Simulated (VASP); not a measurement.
All values below come from PBE GGA, VASP's PBE PAW potentials (set 64) (plane waves; VASP 6.6.1).

Input for VASP

File KPOINTS:
```
Automatic mesh
0
Gamma
9 9 9
0 0 0
```

**INCAR**
```
! general
SYSTEM  = Bi
PREC    = Accurate
ENCUT   = 400
LREAL   = .FALSE.
LASPH   = .TRUE.

! electronic loop
EDIFF   = 1E-6
NELM    = 100
ALGO    = Normal
LMAXMIX = 4

! smearing
ISMEAR  = 1
SIGMA   = 0.1

! functional
GGA     = PE

! ions
IBRION  = 2
NSW     = 60
ISIF    = 3
EDIFFG  = -0.01

! output
LWAVE   = .FALSE.
LCHARG  = .FALSE.
```

File POSCAR:
```
Bi
1.0
  4.2242767958  -2.2925857517   0.0087230672
  4.2242767958   2.2925857517   0.0087230672
  2.9722700142   0.0000000000   3.7770558481
Bi
2
Cart
  2.6767091138  -0.0000000000   0.8893209798
  8.7441144920   0.0000000000   2.9051810027
```

POTCAR, in this order: Bi_d (PBE.64 set). Program: vasp_std.

The resulting files:

**OUTCAR**
```
 ion  position               nearest neighbor table
   1  0.234  0.234  0.234-   2 3.11   2 3.11   2 3.11   2 3.56   2 3.56   2 3.56
   2  0.766  0.766  0.766-   1 3.11   1 3.11   1 3.11   1 3.56   1 3.56   1 3.56
  LATTYP: Found a trigonal (rhomboedric) cell.
 ALAT       =     4.8063021096
 COS(alpha) =     0.5449499793
 Subroutine PRICEL returns:
 Original cell was already a primitive cell.
 Subroutine GETGRP returns: Found 12 space group operations
The static configuration has the point symmetry D_3d.
The dynamic configuration has the point symmetry D_3d.
 Subroutine INISYM returns: Found 12 space group operations
 Subroutine IBZKPT returns following result:
 Found     85 irreducible k-points:

 Following reciprocal coordinates:
            Coordinates               Weight
  0.000000  0.000000  0.000000      1.000000
  0.111111 -0.000000 -0.000000      6.000000
  0.222222  0.000000 -0.000000      6.000000
  0.333333  0.000000  0.000000      6.000000
  0.444444  0.000000 -0.000000      6.000000
  0.111111  0.111111 -0.000000      6.000000
  0.222222  0.111111  0.000000     12.000000
  0.333333  0.111111  0.000000     12.000000
  0.444444  0.111111 -0.000000     12.000000
 -0.444444  0.111111  0.000000     12.000000
 -0.333333  0.111111 -0.000000     12.000000
 -0.222222  0.111111  0.000000     12.000000
 -0.111111  0.111111  0.000000      6.000000
  0.222222  0.222222 -0.000000      6.000000
  0.333333  0.222222 -0.000000     12.000000
  0.444444  0.222222 -0.000000     12.000000
 -0.444444  0.222222  0.000000     12.000000
 -0.333333  0.222222 -0.000000     12.000000
 -0.222222  0.222222  0.000000      6.000000
  0.333333  0.333333 -0.000000      6.000000
  0.444444  0.333333 -0.000000     12.000000
 -0.444444  0.333333  0.000000     12.000000
 -0.333333  0.333333  0.000000      6.000000
...
```

OSZICAR:
```
       N       E                     dE             d eps       ncg     rms          rms(c)
DAV:   1     0.274520271507E+03    0.27452E+03   -0.14673E+04  3238   0.159E+03
DAV:   2     0.141408438096E+02   -0.26038E+03   -0.25663E+03  3257   0.415E+02
DAV:   3    -0.701892763894E+01   -0.21160E+02   -0.20774E+02  3703   0.146E+02
DAV:   4    -0.774502995388E+01   -0.72610E+00   -0.72366E+00  3588   0.299E+01
DAV:   5    -0.778126808193E+01   -0.36238E-01   -0.36236E-01  4394   0.578E+00    0.102E+00
DAV:   6    -0.777973599010E+01    0.15321E-02   -0.17076E-02  3906   0.153E+00    0.624E-01
DAV:   7    -0.778032167114E+01   -0.58568E-03   -0.13374E-02  3517   0.144E+00    0.110E-01
DAV:   8    -0.778051317809E+01   -0.19151E-03   -0.17499E-03  3486   0.518E-01    0.225E-02
DAV:   9    -0.778053518052E+01   -0.22002E-04   -0.68750E-05  4398   0.726E-02    0.113E-02
DAV:  10    -0.778053385073E+01    0.13298E-05   -0.79468E-06  2684   0.218E-02    0.163E-03
DAV:  11    -0.778053435043E+01   -0.49969E-06   -0.66112E-07  2101   0.876E-03
   1 F= -.77805344E+01 E0= -.77805946E+01  d E =-.778053E+01
       N       E                     dE             d eps       ncg     rms          rms(c)
DAV:   1    -0.778315078552E+01   -0.26169E-02   -0.76059E-02  3509   0.437E+00    0.263E-01
DAV:   2    -0.778098609730E+01    0.21647E-02   -0.44645E-03  3491   0.105E+00    0.108E-01
DAV:   3    -0.778057766220E+01    0.40844E-03   -0.18941E-03  4059   0.636E-01    0.118E-02
DAV:   4    -0.778057471702E+01    0.29452E-05   -0.43131E-05  3278   0.636E-02    0.593E-03
DAV:   5    -0.778057198759E+01    0.27294E-05   -0.11367E-05  3715   0.327E-02    0.413E-03
DAV:   6    -0.778057100112E+01    0.98647E-06   -0.63335E-07  1636   0.107E-02
   2 F= -.77805710E+01 E0= -.77806308E+01  d E =-.366507E-04
       N       E                     dE             d eps       ncg     rms          rms(c)
DAV:   1    -0.778076406189E+01   -0.19207E-03   -0.55913E-03  3506   0.118E+00    0.713E-02
DAV:   2    -0.778060037924E+01    0.16368E-03   -0.32951E-04  3488   0.285E-01    0.293E-02
DAV:   3    -0.778057119569E+01    0.29184E-04   -0.13916E-04  4053   0.173E-01    0.319E-03
DAV:   4    -0.778057258400E+01   -0.13883E-05   -0.29417E-06  2553   0.171E-02    0.154E-03
DAV:   5    -0.778057411169E+01   -0.15277E-05   -0.12683E-06  1615   0.152E-02    0.155E-03
DAV:   6    -0.778057446041E+01   -0.34872E-06   -0.42777E-07  1615   0.112E-02
   3 F= -.77805745E+01 E0= -.77806344E+01  d E =-.401100E-04
       N       E                     dE             d eps       ncg     rms          rms(c)
DAV:   1    -0.778058143136E+01   -0.73197E-05   -0.20595E-04  3494   0.227E-01    0.136E-02
DAV:   2    -0.778057615789E+01    0.52735E-05   -0.11904E-05  2993   0.543E-02    0.561E-03
DAV:   3    -0.778057492789E+01    0.12300E-05   -0.49300E-06  3086   0.328E-02    0.600E-04
DAV:   4    -0.778057465175E+01    0.27614E-06   -0.15156E-07  1615   0.370E-03
   4 F= -.77805747E+01 E0= -.77806345E+01  d E =-.403013E-04
       N       E                     dE             d eps       ncg     rms          rms(c)
DAV:   1    -0.778060478288E+01   -0.29855E-04   -0.90924E-04  3506   0.476E-01    0.286E-02
DAV:   2    -0.778057990590E+01    0.24877E-04   -0.53329E-05  3491   0.115E-01    0.117E-02
DAV:   3    -0.778057480861E+01    0.50973E-05   -0.22668E-05  3519   0.695E-02    0.132E-03
DAV:   4    -0.778057431090E+01    0.49771E-06   -0.44155E-07  1645   0.694E-03
   5 F= -.77805743E+01 E0= -.77806341E+01  d E =-.399605E-04
       N       E                     dE             d eps       ncg     rms          rms(c)
DAV:   1    -0.778058020451E+01   -0.53959E-05   -0.22063E-04  3506   0.233E-01    0.138E-02
DAV:   2    -0.778057460277E+01    0.56017E-05   -0.12813E-05  3005   0.561E-02    0.561E-03
DAV:   3    -0.778057335401E+01    0.12488E-05   -0.53752E-06  3158   0.339E-02    0.632E-04
DAV:   4    -0.778057307106E+01    0.28295E-06   -0.17151E-07  1615   0.391E-03
   6 F= -.77805731E+01 E0= -.77806329E+01  d E =-.387206E-04
       N       E                     dE             d eps       ncg     rms          rms(c)
DAV:   1    -0.778057423589E+01   -0.88188E-06   -0.28752E-05  2981   0.848E-02    0.528E-03
DAV:   2    -0.778057315734E+01    0.10786E-05   -0.16469E-06  1615   0.207E-02    0.218E-03
DAV:   3    -0.778057302259E+01    0.13475E-06   -0.72180E-07  1615   0.123E-02
   7 F= -.77805730E+01 E0= -.77806328E+01  d E =-.386722E-04
       N       E                     dE             d eps       ncg     rms          rms(c)
DAV:   1    -0.778057430354E+01   -0.11462E-05   -0.25922E-05  2993   0.810E-02    0.473E-03
DAV:   2    -0.778057339030E+01    0.91325E-06   -0.13635E-06  1615   0.193E-02
   8 F= -.77805734E+01 E0= -.77806332E+01  d E =-.390399E-04
       N       E                     dE             d eps       ncg     rms          rms(c)
DAV:   1    -0.778173668432E+01   -0.11624E-02   -0.43920E-02  3563   0.304E+00    0.183E-01
DAV:   2    -0.778074953493E+01    0.98715E-03   -0.25732E-03  3497   0.756E-01    0.763E-02
DAV:   3    -0.778055979708E+01    0.18974E-03   -0.10006E-03  4136   0.452E-01    0.963E-03
DAV:   4    -0.778056414440E+01   -0.43473E-05   -0.28624E-05  3440   0.548E-02    0.448E-03
DAV:   5    -0.778056715824E+01   -0.30138E-05   -0.36473E-06  2723   0.201E-02    0.286E-03
DAV:   6    -0.778056833204E+01   -0.11738E-05   -0.66887E-07  1618   0.954E-03    0.327E-04
DAV:   7    -0.778056836673E+01   -0.34688E-07   -0.17598E-07  1615   0.598E-03
   9 F= -.77805684E+01 E0= -.77806275E+01  d E =0.502356E-05
       N       E                     dE             d eps       ncg     rms          rms(c)
DAV:   1    -0.778096591212E+01   -0.39758E-03   -0.14474E-02  3557   0.175E+00    0.104E-01
DAV:   2    -0.778065145310E+01    0.31446E-03   -0.83884E-04  3497   0.433E-01    0.436E-02
DAV:   3    -0.778058789962E+01    0.63553E-04   -0.32735E-04  4134   0.258E-01    0.551E-03
DAV:   4    -0.778058603282E+01    0.18668E-05   -0.95486E-06  3428   0.318E-02    0.253E-03
DAV:   5    -0.778058485170E+01    0.11811E-05   -0.99733E-07  1631   0.115E-02    0.153E-03
DAV:   6    -0.778058426998E+01    0.58172E-06   -0.39167E-07  1615   0.682E-03
  10 F= -.77805843E+01 E0= -.77806438E+01  d E =-.108797E-04
       N       E                     dE             d eps       ncg     rms          rms(c)
DAV:   1    -0.778062387360E+01   -0.39022E-04   -0.68991E-03  4283   0.664E-01    0.296E-02
DAV:   2    -0.778060815496E+01    0.15719E-04   -0.14180E-04  4087   0.158E-01    0.153E-02
DAV:   3    -0.778060021750E+01    0.79375E-05   -0.34735E-05  4143   0.910E-02    0.344E-03
DAV:   4    -0.778059964064E+01    0.57687E-06   -0.45393E-06  3103   0.267E-02
  11 F= -.77805996E+01 E0= -.77806583E+01  d E =-.153707E-04
       N       E                     dE             d eps       ncg     rms          rms(c)
DAV:   1    -0.778084398871E+01   -0.24377E-03   -0.62407E-02  4294   0.201E+00    0.891E-02
DAV:   2    -0.778069374600E+01    0.15024E-03   -0.12803E-03  4093   0.476E-01    0.459E-02
DAV:   3    -0.778062190851E+01    0.71837E-04   -0.31241E-04  4133   0.273E-01    0.103E-02
DAV:   4    -0.778062098241E+01    0.92610E-06   -0.40509E-05  3368   0.793E-02    0.436E-03
DAV:   5    -0.778061988502E+01    0.10974E-05   -0.11527E-06  1856   0.201E-02    0.104E-03
DAV:   6    -0.778061994199E+01   -0.56974E-07   -0.10757E-06  1618   0.137E-02
  12 F= -.77806199E+01 E0= -.77806755E+01  d E =-.356720E-04
```

**OUTCAR**
```
------------------------ aborting loop because EDIFF is reached ----------------------------------------
  FORCE on cell =-STRESS in cart. coord.  units (eV):
  Direction    XX          YY          ZZ          XY          YZ          ZX
  --------------------------------------------------------------------------------------
  Total        0.0165550      0.0090105      0.0098433      0.0000000      0.0000000      0.0025066
  in kB        0.3622157      0.1971446      0.2153663      0.0000000      0.0000000      0.0548439
  external PRESSURE =       0.2582422 kB  Pullay stress =       0.0000000 kB
  volume of cell :       73.23
      direct lattice vectors                 reciprocal lattice vectors
     4.231965092 -2.293260415  0.010867006     0.118388033 -0.218030188 -0.093311898
     4.231965092  2.293260415  0.010867006     0.118388033  0.218030188 -0.093311898
     2.979589869  0.000000000  3.780308733    -0.000680645  0.000000000  0.265065134
 POSITION                                       TOTAL-FORCE (eV/Angst)
 -----------------------------------------------------------------------------------
      2.67900      0.00000      0.89008         0.005473      0.000000      0.001818
      8.76452      0.00000      2.91196        -0.005473      0.000000     -0.001818
 -----------------------------------------------------------------------------------
    total drift:                                0.000000      0.000000      0.000000
  FREE ENERGIE OF THE ION-ELECTRON SYSTEM (eV)
  ---------------------------------------------------
  free  energy   TOTEN  =        -7.7806199420 eV

  energy  without entropy=       -7.7807865176  energy(sigma->0) =       -7.78067547

 reached required accuracy - stopping structural energy minimisation
```
(Selected blocks of OUTCAR.)

### CONTCAR
```
Bi
   1.00000000000000
     4.2319650920728051   -2.2932604146234112    0.0108670057014062
     4.2319650920728051    2.2932604146234112    0.0108670057014062
     2.9795898690027389    0.0000000000000000    3.7803087330682374
  Bi
     2
Direct
     0.2341063919933286    0.2341063919933286    0.2341063919933288
     0.7658936080066715    0.7658936080066715    0.7658936080066713
```

### OUTCAR
```
 val. band max:        5.7956620271   @ k =   0.2222   0.2222   0.1111

 cond. band min:       5.8304715168   @ k =   0.4444   0.0000  -0.0000


 Fermi energy:         5.8026774736

 k-point     1 :       0.0000    0.0000    0.0000
  band No.  band energies     occupation
      1     -16.9745      2.00000
      2     -16.9745      2.00000
      3     -16.8402      2.00000
      4     -16.8402      2.00000
      5     -16.8276      2.00000
      6     -16.6789      2.00000
      7     -16.6685      2.00000
      8     -16.6685      2.00000
      9     -16.5568      2.00000
     10     -16.5568      2.00000
     11      -6.9514      2.00000
     12      -1.7257      2.00000
     13       4.4402      2.00000
     14       4.7638      2.00000
     15       4.7638      2.00000
     16       8.3397      0.00000
     17       8.7680      0.00000
     18       8.7680      0.00000
     19      11.5044      0.00000

 k-point     2 :       0.1111   -0.0000   -0.0000
  band No.  band energies     occupation
      1     -16.9667      2.00000
      2     -16.9643      2.00000
      3     -16.8368      2.00000
      4     -16.8342      2.00000
      5     -16.8224      2.00000
      6     -16.6838      2.00000
      7     -16.6736      2.00000
      8     -16.6718      2.00000
      9     -16.5681      2.00000
     10     -16.5650      2.00000
     11      -6.8411      2.00000
     12      -1.9637      2.00000
     13       4.4969      2.00000
     14       4.7431      2.00000
     15       4.7524      2.00000
     16       8.1090      0.00000
     17       8.2942      0.00000
     18       8.5049      0.00000
     19      11.0947      0.00000

 k-point     3 :       0.2222    0.0000   -0.0000
  band No.  band energies     occupation
      1     -16.9451      2.00000
      2     -16.9348      2.00000
      3     -16.8286      2.00000
      4     -16.8172      2.00000
      5     -16.8062      2.00000
      6     -16.6999      2.00000
      7     -16.6882      2.00000
...
```

Unless said otherwise, spin-orbit coupling is left out, though it shifts the bands of the heavy elements here.

The compound is Bi in the a7 structure. This run relaxes it. Symmetry was kept, so distortions that lower it aren't found. The start is the result of an earlier pass. The small gap between the printed band edges is no real gap: bismuth is a semimetal, and the Γ-centred 9×9×9 mesh misses the zone-boundary points L and T, where its electron and hole pockets lie.
